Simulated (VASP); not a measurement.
All values below come from LDA (Ceperley-Alder, Perdew-Zunger), VASP's LDA PAW potentials (set 64) (plane waves; VASP 6.6.1).

VASP ran on this input.

POSCAR:
```
IrO2
1
    4.4510466716    -0.0000000000     0.0000000000
   -0.0000000000     4.4510466716     0.0000000000
    0.0000000000     0.0000000000     3.1462243410
Ir O
2 4
Direct
  0.0000000000   0.0000000000   0.0000000000
  0.5000000000   0.5000000000   0.5000000000
  0.3089741502   0.3089741502   0.0000000000
  0.8089741502   0.1910258498   0.5000000000
  0.1910258498   0.8089741502   0.5000000000
  0.6910258498   0.6910258498   0.0000000000
```

### INCAR
```
SYSTEM = IrO2
PREC = Accurate; ENCUT = 620; LREAL = .FALSE.
LASPH = .TRUE.
EDIFF = 1E-6; NELM = 100; ALGO = Normal
LMAXMIX = 6
ISMEAR = 1; SIGMA = 0.1
IBRION = 2; NSW = 40; ISIF = 3
EDIFFG = -0.02
LWAVE = .FALSE.; LCHARG = .FALSE.
```

File KPOINTS:
```
K-points
0
gamma
  7 7 10
```

POTCAR, in this order: Ir O (LDA.64 set). Program: vasp_std.

Unless said otherwise, spin-orbit coupling is left out, though it shifts the bands of the heavy elements here.

Problem. Estimate the energy per atom (σ→0), band gap (on the k-mesh).

Solution. 
The energy per atom (σ→0) comes out as -8.137 eV/atom and the band gap (on the k-mesh) is none (metal, semimetal or under 0.01 eV).

File OSZICAR:
```
...
DAV:   7    -0.489970363718E+02    0.65671E+00   -0.59952E+00  4593   0.296E+01    0.157E+01
DAV:   8    -0.488270338404E+02    0.17000E+00   -0.55578E-01  4747   0.873E+00    0.774E-01
DAV:   9    -0.488241798224E+02    0.28540E-02   -0.32138E-02  3615   0.131E+00    0.393E-01
DAV:  10    -0.488228350293E+02    0.13448E-02   -0.53397E-03  4254   0.908E-01    0.128E-01
DAV:  11    -0.488227363698E+02    0.98660E-04   -0.97468E-04  4082   0.253E-01    0.411E-02
DAV:  12    -0.488227205086E+02    0.15861E-04   -0.69029E-05  4620   0.997E-02    0.122E-02
DAV:  13    -0.488227206278E+02   -0.11917E-06   -0.71384E-06  3453   0.198E-02
   1 F= -.48822721E+02 E0= -.48822876E+02  d E =-.488227E+02
```

The compound is IrO2 in the rutile structure. It was relaxed first.
